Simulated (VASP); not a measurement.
Output of a VASP run:

File OSZICAR:
```
       N       E                     dE             d eps       ncg     rms          rms(c)
DAV:   1    -0.219928037704E+02   -0.21993E+02   -0.15541E-05   408   0.154E-02    0.405E-03
DAV:   2    -0.219928039418E+02   -0.17138E-06   -0.34287E-06   414   0.607E-03    0.283E-03
DAV:   3    -0.219928038278E+02    0.11398E-06   -0.15583E-07   330   0.193E-03    0.222E-03
DAV:   4    -0.219928036798E+02    0.14798E-06   -0.43671E-07   330   0.341E-03
   1 F= -.21992804E+02 E0= -.21992804E+02  d E =-.117874E-12
```

File OUTCAR:
```
------------------------ aborting loop because EDIFF is reached ----------------------------------------
  FORCE on cell =-STRESS in cart. coord.  units (eV):
  Direction    XX          YY          ZZ          XY          YZ          ZX
  --------------------------------------------------------------------------------------
  Total       -0.7017479     -0.7017479     -0.1357526      0.0000000      0.0000000      0.0000000
  in kB       -1.4689085     -1.4689085     -0.2841593      0.0000000      0.0000000      0.0000000
  external PRESSURE =      -1.0739921 kB  Pullay stress =       0.0000000 kB
  volume of cell :      765.41
      direct lattice vectors                 reciprocal lattice vectors
     5.082810697  0.000000000  0.000000000     0.196741539  0.000000000  0.000000000
     0.000000000  5.082810697  0.000000000     0.000000000  0.196741539  0.000000000
     0.000000000  0.000000000 29.627094434     0.000000000  0.000000000  0.033752888
 POSITION                                       TOTAL-FORCE (eV/Angst)
 -----------------------------------------------------------------------------------
      0.00000      2.54141      9.46521        -0.000000      0.000000      0.023576
      2.54141      0.00000     13.01123         0.000000     -0.000000     -0.028038
      0.00000      2.54141     16.61587        -0.000000     -0.000000      0.028038
      2.54141      0.00000     20.16189         0.000000     -0.000000     -0.023576
      0.00000      2.54141     13.00879        -0.000000     -0.000000      0.026028
      2.54141      0.00000      9.39090         0.000000     -0.000000     -0.011723
      0.00000      2.54141     20.23619        -0.000000     -0.000000      0.011723
      2.54141      0.00000     16.61831         0.000000     -0.000000     -0.026028
 -----------------------------------------------------------------------------------
    total drift:                               -0.000000      0.000000      0.000000
  FREE ENERGIE OF THE ION-ELECTRON SYSTEM (eV)
  ---------------------------------------------------
  free  energy   TOTEN  =       -21.9928036798 eV

  energy  without entropy=      -21.9928036798  energy(sigma->0) =      -21.99280368

 total charge

# of ion       s       p       d       tot
------------------------------------------
    1        1.955   5.571   0.018   7.545
    2        1.956   5.573   0.020   7.549
    3        1.956   5.573   0.020   7.549
    4        1.955   5.571   0.018   7.545
    5        1.492   2.849   0.001   4.342
    6        1.492   2.840   0.001   4.333
    7        1.492   2.840   0.001   4.333
    8        1.492   2.849   0.001   4.342
--------------------------------------------------
tot         13.789  33.669   0.079  47.537
```
(Selected blocks of OUTCAR.)

File POSCAR:
```
KI(100) slab
1
    5.0828106971     0.0000000000     0.0000000000
    0.0000000000     5.0828106971     0.0000000000
    0.0000000000     0.0000000000    29.6270944338
K I
4 4
Direct
  1.0000000000   0.5000000000   0.3194781459
  0.5000000000   1.0000000000   0.4391665323
  1.0000000000   0.5000000000   0.5608334677
  0.5000000000   1.0000000000   0.6805218541
  1.0000000000   0.5000000000   0.4390840897
  0.5000000000   1.0000000000   0.3169699843
  1.0000000000   0.5000000000   0.6830300157
  0.5000000000   1.0000000000   0.5609159103
```

Q: Write an INCAR and KPOINTS that could have produced this output.

A: This is not unique; one that fits is the input of the run itself, PBE GGA, plane waves, VASP's PBE PAW potentials (set 64).

**INCAR**
```
! general
SYSTEM  = KI(100) slab
PREC    = Normal
ENCUT   = 400
LREAL   = .False.
LASPH   = .True.

! electronic loop
EDIFF   = 1E-6
NELM    = 100
NELMIN  = 4
ALGO    = Normal
LMAXMIX = 4

! smearing
ISMEAR  = 0
SIGMA   = 0.05

! functional
GGA     = PE

! output
LWAVE   = .False.
LCHARG  = .False.
LORBIT  = 11
LVHAR   = .True.

! other
LDIPOL  = .True.
IDIPOL  = 3
DIPOL   = 0.5 0.5 0.5
```

KPOINTS:
```
Automatic mesh
0
Gamma
4 4 1
0 0 0
```

POTCAR, in this order: K_sv I (PBE.64 set). Program: vasp_std. Read from the step before: WAVECAR.

The cell is a thin slab with vacuum, built from KI (rock salt): (100) face.
